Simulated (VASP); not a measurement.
Calculation: LDA (Ceperley-Alder, Perdew-Zunger), VASP's LDA PAW potentials (set 64) (plane waves; VASP).

Input for VASP

POSCAR:
```
Pt
1
    0.0000000000     1.9350418538     1.9350418538
    1.9350418538    -0.0000000000     1.9350418538
    1.9350418538     1.9350418538     0.0000000000
Pt
1
Direct
  0.0000000000   1.0000000000   0.0000000000
```

**INCAR**
```
LREAL=.FALSE.
LMAXMIX=6
SYSTEM=Pt
IBRION=1
LASPH=.TRUE.
PREC=Accurate
LWAVE=.FALSE.
EDIFF=1E-8
SIGMA=0.1
ISMEAR=1   # Methfessel-Paxton
LCHARG=.FALSE.
ENCUT=400   # plane-wave cut-off (eV)
NELM=100   # most electronic steps
NSW=30   # most ionic steps
EDIFFG=-0.001
ALGO=Normal   # blocked Davidson
ISIF=2   # forces and stress, cell fixed
```

KPOINTS:
```
Automatic mesh
0
Gamma
  15 15 15
```

POTCAR, in this order: Pt (LDA.64 set). Program: vasp_std.

The run wrote:

OSZICAR:
```
       N       E                     dE             d eps       ncg     rms          rms(c)
DAV:   1     0.225670840966E+02    0.22567E+02   -0.47300E+03  2528   0.814E+02
DAV:   2    -0.767852722615E+01   -0.30246E+02   -0.28770E+02  2295   0.156E+02
DAV:   3    -0.792581290759E+01   -0.24729E+00   -0.23793E+00  2575   0.139E+01
DAV:   4    -0.792664965540E+01   -0.83675E-03   -0.83665E-03  2407   0.819E-01
DAV:   5    -0.792665491144E+01   -0.52560E-05   -0.52580E-05  2534   0.612E-02    0.149E+01
DAV:   6    -0.755147464898E+01    0.37518E+00   -0.93151E-01  2206   0.881E+00    0.770E+00
DAV:   7    -0.750320478310E+01    0.48270E-01   -0.16631E-01  2290   0.354E+00    0.268E+00
DAV:   8    -0.749826788043E+01    0.49369E-02   -0.75010E-03  2296   0.919E-01    0.516E-01
DAV:   9    -0.749811154923E+01    0.15633E-03   -0.15954E-04  2289   0.137E-01    0.255E-02
DAV:  10    -0.749811442508E+01   -0.28758E-05   -0.25148E-06  2541   0.131E-02    0.249E-03
DAV:  11    -0.749811446832E+01   -0.43245E-07   -0.63854E-08  2477   0.267E-03    0.723E-04
DAV:  12    -0.749811446895E+01   -0.63187E-09   -0.21874E-09  1281   0.432E-04
   1 F= -.74981145E+01 E0= -.74982667E+01  d E =-.749811E+01
```

**OUTCAR**
```
------------------------ aborting loop because EDIFF is reached ----------------------------------------
  FORCE on cell =-STRESS in cart. coord.  units (eV):
  Direction    XX          YY          ZZ          XY          YZ          ZX
  --------------------------------------------------------------------------------------
  Total        0.6079498      0.6079498      0.6079498      0.0000000      0.0000000      0.0000000
  in kB       67.2167042     67.2167042     67.2167042      0.0000000      0.0000000      0.0000000
  external PRESSURE =      67.2167042 kB  Pullay stress =       0.0000000 kB
  volume of cell :       14.49
      direct lattice vectors                 reciprocal lattice vectors
     0.000000000  1.935041854  1.935041854    -0.258392344  0.258392344  0.258392344
     1.935041854  0.000000000  1.935041854     0.258392344 -0.258392344  0.258392344
     1.935041854  1.935041854  0.000000000     0.258392344  0.258392344 -0.258392344
 POSITION                                       TOTAL-FORCE (eV/Angst)
 -----------------------------------------------------------------------------------
      0.00000      0.00000      0.00000        -0.000000      0.000000      0.000000
 -----------------------------------------------------------------------------------
    total drift:                                0.000000     -0.000000      0.000000
  FREE ENERGIE OF THE ION-ELECTRON SYSTEM (eV)
  ---------------------------------------------------
  free  energy   TOTEN  =        -7.4981144690 eV

  energy  without entropy=       -7.4985712707  energy(sigma->0) =       -7.49826674

 reached required accuracy - stopping structural energy minimisation
```
(Selected blocks of OUTCAR.)

The compound is Pt in the fcc structure. This cell is one point of a volume scan, at 0.98 of the reference volume. The start is the result of an earlier pass.
